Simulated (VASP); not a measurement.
These are PBE GGA, VASP's PBE PAW potentials (set 64) (plane waves; VASP) values and carry that method's errors.

VASP input:

INCAR:
```
# general
SYSTEM =TlCl
PREC   =Accurate
ENCUT  =400
LREAL  =.False.
LASPH  =.True.

# electronic loop
EDIFF  =1E-6
NELM   =100
ALGO   =Normal
LMAXMIX=4

# smearing
ISMEAR =0
SIGMA  =0.05

# functional
GGA    =PE

# ions
ISIF   =2

# output
LWAVE  =.False.
LCHARG =.False.
```

KPOINTS:
```
Automatic mesh
0
Gamma
6 6 6
0 0 0
```

**POSCAR**
```
TlCl
1
    3.8996340000     0.0000000000     0.0000000000
    0.0000000000     3.8655360000     0.0000000000
    0.0000000000     0.0000000000     3.8663540000
Tl Cl
1 1
Direct
  0.0000000000   0.0000000000   0.0000000000
  0.5070500000   0.5000000000   0.5000000000
```

POTCAR, in this order: Tl_d Cl (PBE.64 set). Program: vasp_std.

Predict the energy per atom (σ→0).

| Quantity | Result |
|---|---|
| energy per atom (σ→0) | -3.007 eV/atom |

OSZICAR:
```
...
DAV:   6    -0.604482595970E+01    0.40595E+00   -0.80562E-01  2056   0.521E+00    0.201E+00
DAV:   7    -0.601525398246E+01    0.29572E-01   -0.16200E-01  1852   0.206E+00    0.124E+00
DAV:   8    -0.601432463050E+01    0.92935E-03   -0.23794E-02  1966   0.118E+00    0.206E-01
DAV:   9    -0.601389485033E+01    0.42978E-03   -0.24432E-03  2152   0.278E-01    0.106E-01
DAV:  10    -0.601412237393E+01   -0.22752E-03   -0.53551E-04  1864   0.136E-01    0.337E-02
DAV:  11    -0.601411720552E+01    0.51684E-05   -0.23624E-05  2116   0.370E-02    0.104E-02
DAV:  12    -0.601411762817E+01   -0.42265E-06   -0.33028E-06  1828   0.141E-02
   1 F= -.60141176E+01 E0= -.60141176E+01  d E =-.488812E-16
```

The compound is TlCl in the CsCl type structure. The cell was not relaxed at this level, atoms are displaced from their ideal sites.
